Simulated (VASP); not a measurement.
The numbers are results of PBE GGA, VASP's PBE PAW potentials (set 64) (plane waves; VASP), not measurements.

VASP input:

### POSCAR
```
MoP
1
    3.2347600000     0.0000000000     0.0000000000
   -1.6173800000     2.8013840000     0.0000000000
    0.0000000000     0.0000000000     3.1822800000
Mo P
1 1
Direct
  0.0000000000   0.0000000000   0.0000000000
  0.3333330000   0.6666670000   0.5000000000
```

**KPOINTS**
```
Regular mesh
0
G
  10 10 9
```

### INCAR
```
SYSTEM=MoP
PREC=Accurate; ENCUT=400; LREAL=.FALSE.
LASPH=.TRUE.
EDIFF=1E-6; NELM=100; ALGO=Normal
LMAXMIX=4
ISMEAR=1; SIGMA=0.1
GGA=PE
ISIF=2
LWAVE=.FALSE.; LCHARG=.FALSE.
```

POTCAR, in this order: Mo_sv P (PBE.64 set). Program: vasp_std.

Output of the run:

File OSZICAR:
```
       N       E                     dE             d eps       ncg     rms          rms(c)
DAV:   1     0.100008983758E+03    0.10001E+03   -0.88341E+03  1820   0.115E+03
DAV:   2    -0.161687916823E+02   -0.11618E+03   -0.11338E+03  2200   0.320E+02
DAV:   3    -0.186610496070E+02   -0.24923E+01   -0.24300E+01  2298   0.444E+01
DAV:   4    -0.186777668547E+02   -0.16717E-01   -0.16714E-01  1995   0.385E+00
DAV:   5    -0.186779347715E+02   -0.16792E-03   -0.16791E-03  2290   0.354E-01    0.216E+01
DAV:   6    -0.177199662773E+02    0.95797E+00   -0.49623E+00  2080   0.198E+01    0.519E+00
DAV:   7    -0.176811337361E+02    0.38833E-01   -0.24310E-01  1860   0.441E+00    0.394E+00
DAV:   8    -0.176705469149E+02    0.10587E-01   -0.32877E-02  2095   0.166E+00    0.333E-01
DAV:   9    -0.176704885885E+02    0.58326E-04   -0.66749E-04  2075   0.276E-01    0.187E-01
DAV:  10    -0.176705281787E+02   -0.39590E-04   -0.22650E-04  2055   0.164E-01    0.280E-02
DAV:  11    -0.176705272957E+02    0.88305E-06   -0.21943E-05  1960   0.497E-02    0.122E-02
DAV:  12    -0.176705267307E+02    0.56492E-06   -0.17190E-06  1315   0.111E-02
   1 F= -.17670527E+02 E0= -.17670590E+02  d E =0.188560E-03
```

### OUTCAR
```
------------------------ aborting loop because EDIFF is reached ----------------------------------------
  FORCE on cell =-STRESS in cart. coord.  units (eV):
  Direction    XX          YY          ZZ          XY          YZ          ZX
  --------------------------------------------------------------------------------------
  Total        0.1942242      0.1942242      0.3293941      0.0000000      0.0000000     -0.0000000
  in kB       10.7909808     10.7909782     18.3009352      0.0000000      0.0000000     -0.0000000
  external PRESSURE =      13.2942981 kB  Pullay stress =       0.0000000 kB
  volume of cell :       28.84
      direct lattice vectors                 reciprocal lattice vectors
     3.234760000  0.000000000  0.000000000     0.309141946  0.178483207  0.000000000
    -1.617380000  2.801384000  0.000000000     0.000000000  0.356966414  0.000000000
     0.000000000  0.000000000  3.182280000     0.000000000  0.000000000  0.314240105
  FREE ENERGIE OF THE ION-ELECTRON SYSTEM (eV)
  ---------------------------------------------------
  free  energy   TOTEN  =       -17.6705267307 eV

  energy  without entropy=      -17.6707152912  energy(sigma->0) =      -17.67058958
```
(Selected blocks of OUTCAR.)

OUTCAR:
```
 val. band max:       11.8510350742   @ k =   0.3000   0.0000   0.4444

 cond. band min:      11.8755426879   @ k =   0.2000  -0.0000   0.0000


 Fermi energy:        11.8598222639

 k-point     1 :       0.0000    0.0000    0.0000
  band No.  band energies     occupation
      1     -49.3397      2.00000
      2     -23.4962      2.00000
      3     -23.2888      2.00000
      4     -23.2888      2.00000
      5      -2.0461      2.00000
      6       7.7008      2.00000
      7       8.5262      2.00000
      8       8.5263      2.00000
      9      11.2097      2.00000
     10      12.1289     -0.00095
     11      12.1289     -0.00095
     12      15.9587      0.00000
     13      15.9587      0.00000

 k-point     2 :       0.1000   -0.0000    0.0000
  band No.  band energies     occupation
      1     -49.3367      2.00000
      2     -23.4920      2.00000
      3     -23.3214      2.00000
      4     -23.2964      2.00000
      5      -1.8650      2.00000
      6       7.5664      2.00000
      7       8.4064      2.00000
      8       8.6817      2.00000
      9      10.3447      2.00000
     10      12.0568     -0.01762
     11      13.1342     -0.00000
     12      15.2319      0.00000
     13      15.6125      0.00000

 k-point     3 :       0.2000   -0.0000    0.0000
  band No.  band energies     occupation
      1     -49.3289      2.00000
      2     -23.4810      2.00000
      3     -23.4054      2.00000
      4     -23.3158      2.00000
      5      -1.3518      2.00000
      6       6.8676      2.00000
      7       8.4922      2.00000
      8       9.1144      2.00000
      9       9.3534      2.00000
     10      11.8755      0.73754
     11      14.0311      0.00000
     12      14.4842      0.00000
     13      14.9105      0.00000

 k-point     4 :       0.3000    0.0000    0.0000
  band No.  band energies     occupation
      1     -49.3193      2.00000
      2     -23.5071      2.00000
      3     -23.4670      2.00000
...
```

The structure comes from a computed database's MoP entry (P-6m2); how it stands against other phases isn't given here. The cell was not relaxed at this level. The electron count is odd and the run is not spin-polarised, which forces a metal.
